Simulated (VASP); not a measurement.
Method: LDA (Ceperley-Alder, Perdew-Zunger), VASP's LDA PAW potentials (set 64) (plane waves; VASP 6.6.1).

Input for VASP

**KPOINTS**
```
kpoints
0
gamma
10 10 6
0 0 0
```

POSCAR:
```
ZrSe2
1
    1.7986313095    -3.1153210997     0.0000000000
    1.7986313095     3.1153210997     0.0000000000
    0.0000000000     0.0000000000     5.7079194311
Zr Se
1 2
Direct
  0.0000000000   0.0000000000   0.0000000000
  0.3333330000   0.6666670000   0.2824124495
  0.6666670000   0.3333330000   0.7175875505
```

### INCAR
```
# general
SYSTEM  = ZrSe2
PREC    = Accurate
ENCUT   = 500   # plane-wave cut-off (eV)
LREAL   = .False.   # projection in real space or not
LASPH   = .True.

# electronic loop
EDIFF   = 1E-6   # SCF stop (eV)
NELM    = 100
ALGO    = Normal   # blocked Davidson
LMAXMIX = 4   # l cut-off of mixed one-centre charges

# smearing
ISMEAR  = 1   # Methfessel-Paxton
SIGMA   = 0.1   # width (eV)

# ions
IBRION  = 2
NSW     = 40   # most ionic steps
ISIF    = 3
EDIFFG  = -0.02
PSTRESS = 100

# output
LWAVE   = .False.
LCHARG  = .False.
```

POTCAR, in this order: Zr_sv Se (LDA.64 set). Program: vasp_std.

The resulting files:

OSZICAR:
```
...
DAV:   4    -0.228029511048E+02   -0.20433E+00   -0.20433E+00  3064   0.827E+00
DAV:   5    -0.228061999466E+02   -0.32488E-02   -0.32488E-02  3560   0.880E-01    0.164E+01
DAV:   6    -0.216783023572E+02    0.11279E+01   -0.59006E+00  2760   0.130E+01    0.708E+00
DAV:   7    -0.215811604284E+02    0.97142E-01   -0.67801E-01  2640   0.454E+00    0.321E+00
DAV:   8    -0.215707222832E+02    0.10438E-01   -0.11806E-01  3160   0.199E+00    0.572E-01
DAV:   9    -0.215694139837E+02    0.13083E-02   -0.11942E-02  2744   0.874E-01    0.206E-01
DAV:  10    -0.215694920797E+02   -0.78096E-04   -0.10247E-03  3400   0.242E-01    0.758E-02
DAV:  11    -0.215694819103E+02    0.10169E-04   -0.23948E-05  2888   0.341E-02    0.283E-02
DAV:  12    -0.215694816958E+02    0.21453E-06   -0.11369E-05  3032   0.306E-02    0.392E-03
DAV:  13    -0.215694816835E+02    0.12335E-07   -0.48874E-07  1840   0.628E-03
   1 F= -.17577007E+02 E0= -.17577043E+02  d E =-.175770E+02
       N       E                     dE             d eps       ncg     rms          rms(c)
DAV:   1    -0.223846386062E+02   -0.81516E+00   -0.39883E+01  2440   0.589E+01    0.131E+01
DAV:   2    -0.213429988135E+02    0.10416E+01   -0.24778E+00  2368   0.158E+01    0.389E+00
DAV:   3    -0.211165347075E+02    0.22646E+00   -0.12368E+00  3392   0.782E+00    0.173E+00
DAV:   4    -0.211350793008E+02   -0.18545E-01   -0.71153E-02  2936   0.167E+00    0.822E-01
DAV:   5    -0.211447114064E+02   -0.96321E-02   -0.36908E-02  3824   0.109E+00    0.422E-01
DAV:   6    -0.211470598633E+02   -0.23485E-02   -0.52230E-03  3888   0.427E-01    0.116E-01
DAV:   7    -0.211470729676E+02   -0.13104E-04   -0.16814E-04  2536   0.119E-01    0.431E-02
DAV:   8    -0.211470621358E+02    0.10832E-04   -0.35883E-05  3472   0.477E-02    0.129E-02
DAV:   9    -0.211470614169E+02    0.71892E-06   -0.17382E-06  2040   0.981E-03
   2 F= -.17525589E+02 E0= -.17525664E+02  d E =0.514181E-01
       N       E                     dE             d eps       ncg     rms          rms(c)
DAV:   1    -0.218508391812E+02   -0.70378E+00   -0.13666E+01  2544   0.356E+01    0.721E+00
DAV:   2    -0.215467871486E+02    0.30405E+00   -0.12628E+00  2536   0.108E+01    0.237E+00
DAV:   3    -0.214488562871E+02    0.97931E-01   -0.30337E-01  3336   0.404E+00    0.641E-01
DAV:   4    -0.214524612602E+02   -0.36050E-02   -0.32144E-02  3712   0.100E+00    0.528E-01
DAV:   5    -0.214553647123E+02   -0.29035E-02   -0.40293E-03  3792   0.347E-01    0.257E-01
DAV:   6    -0.214571347678E+02   -0.17701E-02   -0.58442E-03  3936   0.430E-01    0.472E-02
DAV:   7    -0.214571472372E+02   -0.12469E-04   -0.14207E-04  2776   0.105E-01    0.184E-02
DAV:   8    -0.214571478406E+02   -0.60343E-06   -0.84063E-06  3440   0.238E-02
   3 F= -.17616660E+02 E0= -.17616792E+02  d E =-.396538E-01
       N       E                     dE             d eps       ncg     rms          rms(c)
DAV:   1    -0.214461330908E+02    0.11014E-01   -0.10660E+00  2304   0.773E+00    0.777E-01
DAV:   2    -0.214393332384E+02    0.67999E-02   -0.53059E-02  2928   0.196E+00    0.334E-01
DAV:   3    -0.214366465613E+02    0.26867E-02   -0.87164E-03  3432   0.716E-01    0.229E-01
DAV:   4    -0.214367248930E+02   -0.78332E-04   -0.72981E-04  2968   0.172E-01    0.123E-01
DAV:   5    -0.214367631637E+02   -0.38271E-04   -0.50028E-04  3632   0.132E-01    0.632E-02
DAV:   6    -0.214367840273E+02   -0.20864E-04   -0.59575E-05  3432   0.460E-02    0.151E-02
DAV:   7    -0.214367867564E+02   -0.27291E-05   -0.76906E-06  3544   0.175E-02    0.384E-03
DAV:   8    -0.214367867279E+02    0.28563E-07   -0.36716E-07  1368   0.497E-03
   4 F= -.17631486E+02 E0= -.17631594E+02  d E =-.148257E-01
       N       E                     dE             d eps       ncg     rms          rms(c)
DAV:   1    -0.214140130988E+02    0.22774E-01   -0.18984E+00  2304   0.103E+01    0.104E+00
DAV:   2    -0.214021408969E+02    0.11872E-01   -0.94044E-02  2952   0.259E+00    0.447E-01
DAV:   3    -0.213973254540E+02    0.48154E-02   -0.16064E-02  3352   0.976E-01    0.304E-01
DAV:   4    -0.213974753585E+02   -0.14990E-03   -0.14242E-03  3000   0.240E-01    0.165E-01
DAV:   5    -0.213975447776E+02   -0.69419E-04   -0.77573E-04  3576   0.165E-01    0.883E-02
DAV:   6    -0.213975882337E+02   -0.43456E-04   -0.13625E-04  3744   0.652E-02    0.202E-02
DAV:   7    -0.213975929419E+02   -0.47082E-05   -0.10520E-05  3920   0.227E-02    0.409E-03
DAV:   8    -0.213975928976E+02    0.44266E-07   -0.76781E-07  1376   0.636E-03
   5 F= -.17638820E+02 E0= -.17638673E+02  d E =-.221594E-01
       N       E                     dE             d eps       ncg     rms          rms(c)
DAV:   1    -0.213959938947E+02    0.15990E-02   -0.23180E-03  2304   0.361E-01    0.360E-02
DAV:   2    -0.213959798614E+02    0.14033E-04   -0.11686E-04  3000   0.915E-02    0.162E-02
DAV:   3    -0.213959738326E+02    0.60288E-05   -0.18686E-05  3352   0.336E-02    0.104E-02
DAV:   4    -0.213959739711E+02   -0.13858E-06   -0.15069E-06  1800   0.788E-03
   6 F= -.17638825E+02 E0= -.17638671E+02  d E =-.221644E-01
       N       E                     dE             d eps       ncg     rms          rms(c)
DAV:   1    -0.213880118616E+02    0.79620E-02   -0.95490E-02  2336   0.263E+00    0.324E-01
DAV:   2    -0.213865725237E+02    0.14393E-02   -0.91948E-03  2632   0.720E-01    0.134E-01
DAV:   3    -0.213862718649E+02    0.30066E-03   -0.75660E-04  3368   0.175E-01    0.496E-02
DAV:   4    -0.213862229709E+02    0.48894E-04   -0.23902E-04  3520   0.107E-01    0.368E-02
DAV:   5    -0.213862297791E+02   -0.68082E-05   -0.14411E-05  3008   0.295E-02    0.119E-02
DAV:   6    -0.213862309338E+02   -0.11546E-05   -0.10437E-05  3568   0.189E-02    0.243E-03
DAV:   7    -0.213862309450E+02   -0.11253E-07   -0.18431E-07  1280   0.352E-03
   7 F= -.17639068E+02 E0= -.17638932E+02  d E =-.242709E-03
       N       E                     dE             d eps       ncg     rms          rms(c)
DAV:   1    -0.213883310413E+02   -0.21001E-02   -0.38867E-03  2336   0.529E-01    0.659E-02
DAV:   2    -0.213882723265E+02    0.58715E-04   -0.38102E-04  2632   0.146E-01    0.273E-02
DAV:   3    -0.213882599256E+02    0.12401E-04   -0.31049E-05  3320   0.352E-02    0.101E-02
DAV:   4    -0.213882578312E+02    0.20943E-05   -0.10088E-05  3536   0.220E-02    0.738E-03
DAV:   5    -0.213882580864E+02   -0.25523E-06   -0.46920E-07  1288   0.585E-03
   8 F= -.17639082E+02 E0= -.17638944E+02  d E =-.257256E-03
       N       E                     dE             d eps       ncg     rms          rms(c)
DAV:   1    -0.213985084549E+02   -0.10251E-01   -0.78432E-02  2304   0.237E+00    0.361E-01
DAV:   2    -0.213974923820E+02    0.10161E-02   -0.45735E-03  3064   0.474E-01    0.147E-01
DAV:   3    -0.213971850988E+02    0.30728E-03   -0.92743E-04  2984   0.254E-01    0.420E-02
DAV:   4    -0.213971742089E+02    0.10890E-04   -0.13146E-04  3584   0.673E-02    0.332E-02
DAV:   5    -0.213971783005E+02   -0.40916E-05   -0.11687E-05  3608   0.223E-02    0.123E-02
DAV:   6    -0.213971796285E+02   -0.13280E-05   -0.86580E-06  3576   0.185E-02    0.409E-03
DAV:   7    -0.213971796920E+02   -0.63485E-07   -0.28456E-07  1272   0.462E-03
   9 F= -.17639099E+02 E0= -.17638986E+02  d E =-.166402E-04
       N       E                     dE             d eps       ncg     rms          rms(c)
DAV:   1    -0.213933102423E+02    0.38694E-02   -0.17983E-02  2320   0.113E+00    0.174E-01
DAV:   2    -0.213930765276E+02    0.23371E-03   -0.10535E-03  3072   0.227E-01    0.700E-02
DAV:   3    -0.213930060600E+02    0.70468E-04   -0.21095E-04  2976   0.121E-01    0.203E-02
DAV:   4    -0.213930034081E+02    0.26518E-05   -0.30259E-05  3592   0.323E-02    0.160E-02
DAV:   5    -0.213930042730E+02   -0.86486E-06   -0.24551E-06  2320   0.107E-02
  10 F= -.17639184E+02 E0= -.17639060E+02  d E =-.102395E-03
```

OUTCAR:
```
------------------------ aborting loop because EDIFF is reached ----------------------------------------
  FORCE on cell =-STRESS in cart. coord.  units (eV):
  Direction    XX          YY          ZZ          XY          YZ          ZX
  --------------------------------------------------------------------------------------
  Total        3.7475694      3.7475705      3.7521174      0.0000000      0.0000000      0.0000000
  in kB       99.8334931     99.8335225     99.9546501      0.0000000      0.0000000      0.0000000
  external PRESSURE =      -0.1261114 kB  Pullay stress =     100.0000000 kB
  volume of cell :       60.14
      direct lattice vectors                 reciprocal lattice vectors
     1.760111625 -3.048603211  0.000000000     0.284072892 -0.164009537  0.000000000
     1.760111625  3.048603211  0.000000000     0.284072892  0.164009537 -0.000000000
     0.000000000  0.000000000  5.604190554    -0.000000000  0.000000000  0.178437901
  FREE ENERGIE OF THE ION-ELECTRON SYSTEM (eV)
  ---------------------------------------------------
  free  energy   TOTEN  =       -21.3930042730 eV

  energy  without entropy=      -21.3926297725  energy(sigma->0) =      -21.39287944
  enthalpy is  TOTEN    =       -17.6391844710 eV   P V=        3.7538198020

 reached required accuracy - stopping structural energy minimisation
```
(Selected blocks of OUTCAR.)

File CONTCAR:
```
ZrSe2
   1.00000000000000
     1.7601116246752373   -3.0486032107996666    0.0000000000000000
     1.7601116246752373    3.0486032107996666    0.0000000000000000
     0.0000000000000000    0.0000000000000000    5.6041905537314607
  Zr              Se
     1     2
Direct
     0.0000000000000000    0.0000000000000000    0.0000000000000000
     0.3333330000000032    0.6666669999999968    0.2910555130068833
     0.6666669999999968    0.3333330000000032    0.7089444869931167
```

OUTCAR:
```
 val. band max:        7.0295358412   @ k =  -0.0000   0.1000   0.1667

 cond. band min:       7.0538642427   @ k =   0.4000  -0.0000   0.5000


 Fermi energy:         7.0305430130

 k-point     1 :       0.0000    0.0000    0.0000
  band No.  band energies     occupation
      1     -41.5846      2.00000
      2     -19.9335      2.00000
      3     -19.6858      2.00000
      4     -19.6858      2.00000
      5      -7.4802      2.00000
      6      -5.0915      2.00000
      7       0.9491      2.00000
      8       4.4238      2.00000
      9       4.4238      2.00000
     10       7.4438     -0.00000
     11       7.4438     -0.00000
     12       7.7795     -0.00000
     13       8.0304     -0.00000
     14       8.3023     -0.00000
     15       8.3023     -0.00000
     16      10.9908      0.00000

 k-point     2 :       0.1000   -0.0000    0.0000
  band No.  band energies     occupation
      1     -41.5811      2.00000
      2     -19.9232      2.00000
      3     -19.7267      2.00000
      4     -19.6944      2.00000
      5      -7.3516      2.00000
      6      -5.1097      2.00000
      7       1.1306      2.00000
      8       4.2267      2.00000
      9       4.4779      2.00000
     10       6.3421      2.00000
     11       6.9175      2.06779
     12       7.4133     -0.00000
     13       7.9978     -0.00000
     14       8.5764     -0.00000
     15       8.7270     -0.00000
     16      11.1497      0.00000

 k-point     3 :       0.2000   -0.0000    0.0000
  band No.  band energies     occupation
      1     -41.5722      2.00000
      2     -19.8967      2.00000
      3     -19.8314      2.00000
      4     -19.7166      2.00000
      5      -6.9917      2.00000
      6      -5.1611      2.00000
      7       1.6265      2.00000
      8       3.7712      2.00000
      9       4.5931      2.00000
     10       4.7220      2.00000
     11       6.2071      2.00000
     12       6.5098      2.00000
     13       7.7166     -0.00000
...
```

Energy and stress use the plane-wave basis of the starting cell.

The compound is ZrSe2 in the 1T layered structure. This run relaxes it under an external pressure of 10 GPa. Symmetry was kept, so distortions that lower it aren't found.
